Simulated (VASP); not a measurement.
# Si (P1) in VASP: further runs, part 2 of 2

VASP 6.6.1. The steps go on from the part before.

## Step 4: Single point, PBE+D3(BJ)

Input file INCAR:

```
SYSTEM = Si
  ALGO = Normal
  EDIFF = 1E-6
  ENCUT = 520
  GGA = PE
  ISIF = 2
  ISMEAR = -1
  IVDW = 12
  LASPH = .True.
  LCHARG = .True.
  LELF = .True.
  LREAL = Auto
  LVHAR = .True.
  LWAVE = .False.
  NBANDS = 46
  NELM = 100
  PREC = Accurate
  SIGMA = 0.3
```

Input file KPOINTS:

```
k-points
0
Gamma
  2 2 2
  0 0 0
```

Input file POSCAR:

```
Si
1.0
    0.0000000000      5.6889540000      5.6889540000
    5.6889540000      0.0000000000      5.6889540000
    5.6889540000      5.6889540000      0.0000000000
Si
16
Direct
    0.0123836473      0.0160574334      0.0368872731
    0.2113921118      0.2009508251     -0.0074178839
   -0.0412993320      0.0895683108      0.3910824380
    0.1412122510      0.1909401974      0.4980792603
   -0.0767803712      0.5738313229      0.0214274891
    0.1011345847      0.6627140947      0.1433567577
    0.0096151243      0.5416461444      0.4878401196
    0.1161373426      0.6973865494      0.5773644856
    0.5769865603     -0.0090614197     -0.0079364326
    0.6811972816      0.0579016810      0.1862029470
    0.5103925959     -0.0533665767      0.6110086318
    0.5231190127      0.3774859139      0.4006887734
    0.4729076734      0.4804310248      0.0106785887
    0.4977980135      0.6845282982      0.1458879787
    0.4541783955      0.7068434725      0.4496960250
    0.6716348911      0.5770305051      0.6604904874
```

Potentials or basis: VASP PAW PBE potentials, release 64 (Si).

Command:

```
$ cat potpaw_PBE.64/Si/POTCAR > POTCAR
$ mpirun -np 1 vasp_std > vasp.out
```

OUTCAR:

```text
SYSTEM = Si
   EDIFF = 1E-6
   ENCUT = 520
   GGA = PE
   ISIF = 2
   ISMEAR = -1
   IVDW = 12
   LASPH = .True.
   LREAL = Auto
   NELM = 100
   PREC = Accurate
 IVDW          = 12

 ion  position               nearest neighbor table
   1  0.012  0.016  0.037-  10 2.23   6 2.34   2 2.49   3 2.98
   2  0.211  0.201  0.993-   1 2.49   9 2.56   5 2.76   3 2.77
   3  0.959  0.090  0.391-   4 2.59   8 2.64   2 2.77   1 2.98  12 3.07
   4  0.141  0.191  0.498-   7 2.44   3 2.59  11 2.93
   5  0.923  0.574  0.021-   6 2.58   2 2.76  14 2.82   8 2.93   9 3.10
   6  0.101  0.663  0.143-   7 2.27   1 2.34  13 2.49   5 2.58
   7  0.010  0.542  0.488-   6 2.27  16 2.29   8 2.33   4 2.44
   8  0.116  0.697  0.577-   7 2.33  15 2.41   3 2.64   5 2.93
   9  0.577  0.991  0.992-  14 2.40  10 2.46   2 2.56   5 3.10
  10  0.681  0.058  0.186-   1 2.23   9 2.46  11 2.80  13 2.87
  11  0.510  0.947  0.611-  16 2.48  10 2.80   4 2.93  12 3.03  15 3.09
  12  0.523  0.377  0.401-  14 2.28  15 2.62  13 3.00  11 3.03   3 3.07
  13  0.473  0.480  0.011-  16 2.38   6 2.49  14 2.50  10 2.87  12 3.00
  14  0.498  0.685  0.146-  12 2.28  15 2.38   9 2.40  13 2.50   5 2.82
  15  0.454  0.707  0.450-  14 2.38   8 2.41  16 2.53  12 2.62  11 3.09
  16  0.672  0.577  0.660-   7 2.29  13 2.38  11 2.48  15 2.53

  LATTYP: Found a face centered cubic cell.
 ALAT       =    11.3779080000

  Lattice vectors:

 A1 = (   0.0000000000,   5.6889540000,   5.6889540000)
 A2 = (   5.6889540000,   0.0000000000,   5.6889540000)
 A3 = (   5.6889540000,   5.6889540000,   0.0000000000)

Analysis of symmetry for initial positions (statically):
=====================================================================
 Subroutine PRICEL returns:
 Original cell was already a primitive cell.

 Routine SETGRP: Setting up the symmetry group for a
 face centered cubic supercell.

 Subroutine GETGRP returns: Found  1 space group operations
 (whereof  1 operations were pure point group operations)
 out of a pool of 48 trial point group operations.

The static configuration has the point symmetry C_1 .

Analysis of symmetry for dynamics (positions and initial velocities):
=====================================================================
 Subroutine PRICEL returns:
 Original cell was already a primitive cell.

 Routine SETGRP: Setting up the symmetry group for a
 face centered cubic supercell.

 Subroutine GETGRP returns: Found  1 space group operations
 (whereof  1 operations were pure point group operations)
 out of a pool of 48 trial point group operations.

The dynamic configuration has the point symmetry C_1 .

 Subroutine INISYM returns: Found  1 space group operations
 (whereof  1 operations are pure point group operations),
 and found     1 'primitive' translations

----------------------------------------------------------------------------------------

                                     Primitive cell

  volume of cell :     368.2369

  direct lattice vectors                    reciprocal lattice vectors
     0.000000000  5.688954000  5.688954000    -0.087889619  0.087889619  0.087889619
     5.688954000  0.000000000  5.688954000     0.087889619 -0.087889619  0.087889619
     5.688954000  5.688954000  0.000000000     0.087889619  0.087889619 -0.087889619

  length of vectors
     8.045395903  8.045395903  8.045395903     0.152229286  0.152229286  0.152229286

  position of ions in fractional coordinates (direct lattice)
     0.012383647  0.016057433  0.036887273
[... 72 lines left out ...]
   number of dos      NEDOS =    301   number of ions     NIONS =     16
   total plane-waves  NPLWV = 216000
   dimension x,y,z NGX =    60 NGY =   60 NGZ =   60
   dimension x,y,z NGXF=   120 NGYF=  120 NGZF=  120
   ions per type =              16
   NGX,Y,Z   is equivalent  to a cutoff of  12.40, 12.40, 12.40 a.u.
   NGXF,Y,Z  is equivalent  to a cutoff of  24.80, 24.80, 24.80 a.u.
 SYSTEM =  Si
   PREC   = accura    normal or accurate (medium, high low for compatibility)
   ISTART =      0    job   : 0-new  1-cont  2-samecut
   ICHARG =      2    charge: 1-file 2-atom 10-const
   ISPIN  =      1    spin polarized calculation?
   LNONCOLLINEAR =      F non collinear calculations
   LSORBIT =      F    spin-orbit coupling
   LASPH  =      T    aspherical Exc in radial PAW
   ENCUT  =  520.0 eV  38.22 Ry    6.18 a.u.  14.96 14.96 14.96*2*pi/ulx,y,z
   NELM   =    100;   NELMIN=  2; NELMDL= -5     # of ELM steps
   EDIFF  = 0.1E-05   stopping-criterion for ELM
   LREAL  =      T    real-space projection
   EDIFFG = 0.1E-04   stopping-criterion for IOM
   NSW    =      0    number of steps for IOM
   IBRION =     -1    ionic relax: 0-MD 1-quasi-New 2-CG
   NFREE  =      0    steps in history (QN), initial steepest desc. (CG)
   ISIF   =      2    stress and relaxation
   ISYM   =      2    0-nonsym 1-usesym 2-fastsym
   POTIM  = 0.5000    time-step for ionic-motion
   TEBEG  =    0.0;   TEEND  =   0.0 temperature during run
   PSTRESS=    0.0 pullay stress
   NELECT =      64.0000    total number of electrons
   NUPDOWN=      -1.0000    fix difference up-down
   EMIN   =  10.00;   EMAX   =-10.00  energy-range for DOS
   EFERMI =   0.00;   METHOD = LEGACY
   ISMEAR =    -1;   SIGMA  =   0.30  broadening in eV -4-tet -1-fermi 0-gaus
   EFERMI_NEDOS =   21; number of points for ismear=-14 and -15
   IALGO  =     38    algorithm
   IMIX   =      4    mixing-type and parameters
     AMIX     =   0.40;   BMIX     =  1.00
     AMIX_MAG =   1.60;   BMIX_MAG =  1.00
  volume/ion in A,a.u.               =      23.01       155.31
  Fermi-wavevector in a.u.,A,eV,Ry     =   0.913606  1.726465 11.356462  0.834676
  Thomas-Fermi vector in A             =   2.038137
   LORBIT       =      0    0 simple, 1 ext, 2 COOP (PROOUT), +10 PAW based schemes
   GGA     = PE    functional components
   LHFCALC =     F    Hartree Fock is set to
   AEXX    =    0.0000 exact exchange contribution
   IVDW    =    12    specifies the selected vdW correction
   LEPSILON=     F    determine dielectric tensor
   LRPA    =     F    only Hartree local field effects (RPA)
 non-spin polarized calculation
  energy-cutoff  :      520.00
  volume of cell :      368.24
 maximum number of plane-waves:      9922
 NGX is ok and might be reduce to    60
   NGX = 29   NGY = 29   NGZ = 29

 number of electron      63.9999999 magnetization

 Free energy of the ion-electron system (eV)
  ---------------------------------------------------
  ext. energy  EPLUGINS =         0.00000000
  ---------------------------------------------------
  free energy    TOTEN  =       -75.50816762 eV

  energy without entropy =      -73.01418994  energy(sigma->0) =      -74.26117878

 E-fermi :   4.6885     XC(G=0):  -9.0333

 val. band max:        4.6846453532   @ k =   0.5000   0.0000   0.5000
 cond. band min:       4.6964695591   @ k =   0.5000   0.5000   0.5000
 fundamental gap:      0.0118242059
 Fermi energy:         4.6884728973

 k-point     1 :       0.0000    0.0000    0.0000
  band No.  band energies     occupation
      1      -6.9914      2.00000
      2      -5.3198      2.00000
      3      -4.9426      2.00000
      4      -4.3787      2.00000
      5      -4.1735      2.00000
      6      -3.5479      2.00000
[... 365 lines left out ...]
     43       7.6216      0.00011
     44       7.7460      0.00007
 [bands above 44 left out]

------------------------ aborting loop because EDIFF is reached ----------------------------------------

 Edisp (eV)   -5.59571

 E8    (eV) :    -2.3052

  FORCE on cell =-STRESS in cart. coord.  units (eV):
  Direction    XX          YY          ZZ          XY          YZ          ZX
  --------------------------------------------------------------------------------------
  -------------------------------------------------------------------------------------
  Total     -14.98435   -17.49367   -13.68180    -0.32147    -2.99726    -0.94277
  in kB     -65.19606   -76.11394   -59.52870    -1.39869   -13.04090    -4.10194
  external pressure =      -66.95 kB  Pullay stress =        0.00 kB

 VOLUME and BASIS-vectors are now :
 -----------------------------------------------------------------------------
  energy-cutoff  :      520.00
  volume of cell :      368.24
      direct lattice vectors                 reciprocal lattice vectors
     0.000000000  5.688954000  5.688954000    -0.087889619  0.087889619  0.087889619
     5.688954000  0.000000000  5.688954000     0.087889619 -0.087889619  0.087889619
     5.688954000  5.688954000  0.000000000     0.087889619  0.087889619 -0.087889619

 POSITION                                       TOTAL-FORCE (eV/Angst)
 -----------------------------------------------------------------------------------
      0.30120      0.28030      0.16180        -0.562356      0.649529      1.688619
      6.78995      6.84935      2.34580         0.682005     -0.047895     -0.671222
      2.73440      7.67885      5.96355         0.010391      0.188927      0.412737
      3.91980      3.63690      1.88960        -0.289603      0.702437     -0.140025
      3.38640      5.37405      8.51665        -0.619418      0.082307      0.619804
      4.58570      1.39090      4.34550        -1.236004     -1.038711      0.018793
[... 8 lines left out ...]
      6.57950      5.14210      6.60500         0.286735      0.556409     -0.096499
      7.04020      7.57840      7.10360         0.630207     -1.272687     -0.399058
 -----------------------------------------------------------------------------------
    total drift:                                0.000336     -0.001108      0.002026

  FREE ENERGIE OF THE ION-ELECTRON SYSTEM (eV)
  ---------------------------------------------------
  free  energy   TOTEN  =       -81.1038814284 eV

  energy  without entropy=      -78.6099037458  energy(sigma->0) =      -79.85689259
```

Run time: 11 min. Hardware: 1 thread of AMD EPYC, shared host; peak memory 0.45 GiB.

What came out:

```
Free energy                : -81.1039 eV
Pressure                   : -6.7 GPa
Largest force              : 2.124 eV/Å
Band gap on the k mesh     : zero (bands 32 and 33 overlap by 0.18 eV)
Dispersion energy per atom : -0.350 eV
```

Forces on the atoms (eV/Å):
```
Si  -0.562  0.650  1.689
Si   0.682 -0.048 -0.671
Si   0.010  0.189  0.413
Si  -0.290  0.702 -0.140
Si  -0.619  0.082  0.620
Si  -1.236 -1.039  0.019
Si  -0.752  0.941 -0.372
Si   1.310  0.343 -0.061
Si   0.102 -0.291 -0.425
Si   1.521 -0.862 -1.207
Si  -0.120 -1.226  0.404
Si  -0.387  1.329 -0.834
Si   0.231  0.585 -0.346
Si  -0.808 -0.641  1.407
Si   0.287  0.556 -0.096
Si   0.630 -1.273 -0.399
```

Stress tensor (GPa, compression positive):
```
-6.52 -0.14 -0.41
-0.14 -7.61 -1.30
-0.41 -1.30 -5.95
```

Levels at points of the mesh, in eV from the Fermi level:
| k point | band 29 | band 30 | band 31 | band 32 | band 33 | band 34 | band 35 | band 36 |
| --- | --- | --- | --- | --- | --- | --- | --- | --- |
| (0.00, 0.00, 0.00) | -0.82 | -0.53 | -0.28 | -0.16 | -0.07 | 0.21 | 0.33 | 0.45 |
| (0.50, 0.00, 0.00) | -0.82 | -0.58 | -0.45 | -0.04 | 0.37 | 0.41 | 0.51 | 0.98 |
| (0.00, 0.50, 0.00) | -0.76 | -0.63 | -0.55 | -0.03 | 0.14 | 0.34 | 0.64 | 0.92 |
| (0.00, 0.00, 0.50) | -1.10 | -0.72 | -0.59 | -0.32 | -0.08 | 0.29 | 0.39 | 0.67 |
| (0.50, 0.50, 0.50) | -0.68 | -0.54 | -0.28 | -0.09 | 0.01 | 0.30 | 0.47 | 0.54 |
| (0.50, 0.50, 0.00) | -0.87 | -0.54 | -0.08 | 0.10 | 0.30 | 0.44 | 0.60 | 0.82 |
| (0.00, 0.50, 0.50) | -0.92 | -0.49 | -0.46 | -0.01 | 0.35 | 0.46 | 0.73 | 1.06 |
| (0.50, 0.00, 0.50) | -0.90 | -0.79 | -0.30 | 0.00 | 0.19 | 0.44 | 0.80 | 1.21 |

Caveat: the k points lie up to 0.48 Å⁻¹ apart; so wide a smearing shifts energies and pressures; semilocal functionals underestimate gaps, so a narrow gap can read as zero; forces of over 1 eV/Å act on the atoms, so gaps and moduli don't describe the material at rest.

## Step 5: Summary

```csv
cell,gap on the mesh (eV),pressure (GPa),largest force (eV/Å)
"as given, atomic positions A",none,-4.1,3.35
"as given, atomic positions B",-,-4.3,5.52
"as given, atomic positions C",none,-6.7,2.12
```

Alike in all rows: task single point; level PBE+D3(BJ); potentials or basis VASP PAW PBE potentials, release 64 (Si); no spin polarisation; k mesh 2 × 2 × 2; cutoff (eV) 520; smearing fermi-dirac 0.3 eV.

Caveats: all runs use coarse meshes; so wide a smearing shifts energies and pressures; forces of over 1 eV/Å act on the atoms, so gaps and moduli don't describe the material at rest; semilocal functionals underestimate gaps, so a narrow gap can read as zero (at least some runs).

Total energies depend on the potentials used, so only differences within one code and one set of settings carry meaning.
